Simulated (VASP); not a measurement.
Method: PBE GGA, VASP's PBE PAW potentials (set 64) (plane waves; VASP).

VASP input:

### INCAR
```
SYSTEM = SiF4
PREC = Normal
ENCUT = 450
EDIFF = 1E-5
NELM = 100
ALGO = Normal
LREAL = Auto
LASPH = .TRUE.
ISMEAR = 0
SIGMA = 0.05
GGA = PE
LWAVE = .TRUE.
LCHARG = .FALSE.
NELMIN = 4
SYMPREC = 1E-4
IBRION = 2
ISIF = 2
NSW = 70
EDIFFG = -0.03
```

File POSCAR:
```
SiF4
1.0
 12.0000000000   0.0000000000   0.0000000000
  0.0000000000  12.5000000000   0.0000000000
  0.0000000000   0.0000000000  13.0000000000
Si F
1 4
direct
  0.5000000000   0.5000000000   0.5000000000
  0.5760670000   0.5730240000   0.5702160000
  0.4239330000   0.4269760000   0.5702160000
  0.4239330000   0.5730240000   0.4297840000
  0.5760670000   0.4269760000   0.4297840000
```

KPOINTS:
```
Automatic mesh
0
Gamma
 1 1 1
```

POTCAR, in this order: Si F (PBE.64 set). Program: vasp_gam.

Task: What will the output report for the largest plane-wave count, number of space-group operations, FFT grid (NGX, NGY, NGZ)?

Result: 
* **largest plane-wave count**: 21118
* **number of space-group operations**: 4
* **FFT grid (NGX, NGY, NGZ)**: 64 × 70 × 70

The cell is a molecule in a box.
